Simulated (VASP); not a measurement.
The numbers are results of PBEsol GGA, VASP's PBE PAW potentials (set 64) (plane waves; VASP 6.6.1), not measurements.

The input files of a VASP run:

**INCAR**
```
ALGO = Normal
EDIFF = 1E-6
EDIFFG = -0.02
ENCUT = 500
GGA = PS
IBRION = 2
ISIF = 3
ISMEAR = 0
LASPH = .TRUE.
LCHARG = .FALSE.
LMAXMIX = 4
LREAL = .FALSE.
LWAVE = .FALSE.
NELM = 100
NSW = 40
PREC = Accurate
PSTRESS = 450
SIGMA = 0.05
SYSTEM = InP
```

### POSCAR
```
InP
1
    0.0000000000     2.6363792453     2.6363792453
    2.6363792453     0.0000000000     2.6363792453
    2.6363792453     2.6363792453     0.0000000000
In P
1 1
Direct
  0.0000000000   0.0000000000   0.0000000000
  0.2500000000   0.2500000000   0.2500000000
```

File KPOINTS:
```
Regular mesh
0
G
  9 9 9
```

POTCAR, in this order: In_d P (PBE.64 set). Program: vasp_std.

Problem. What does the run give for the energy per atom (σ→0), without the pV term?

Solution. 
```yaml
energy per atom (σ→0): -3.834 eV/atom
```

**OSZICAR**
```
...
DAV:   7    -0.767381366289E+01    0.87615E-01   -0.38385E-01  1222   0.816E+00    0.156E+00
DAV:   8    -0.766871447523E+01    0.50992E-02   -0.40641E-02  1204   0.339E+00    0.873E-01
DAV:   9    -0.766856776005E+01    0.14672E-03   -0.22820E-03  1349   0.866E-01    0.435E-01
DAV:  10    -0.766860629617E+01   -0.38536E-04   -0.28934E-04  1427   0.383E-01    0.218E-01
DAV:  11    -0.766860358329E+01    0.27129E-05   -0.15253E-04  1284   0.249E-01    0.130E-01
DAV:  12    -0.766859718528E+01    0.63980E-05   -0.18807E-05  1079   0.622E-02    0.213E-02
DAV:  13    -0.766859725425E+01   -0.68972E-07   -0.30833E-06  1037   0.147E-02
   1 F= 0.26247252E+01 E0= 0.26247252E+01  d E =0.262473E+01
```

The compound is InP in the zinc blende structure. It was relaxed first under an external pressure of 45 GPa, where zinc blende is no longer the stable phase of InP; the run keeps the structure by symmetry. With PSTRESS set, F and E0 in the last line of OSZICAR include the pV term, so they are enthalpies of the cell.
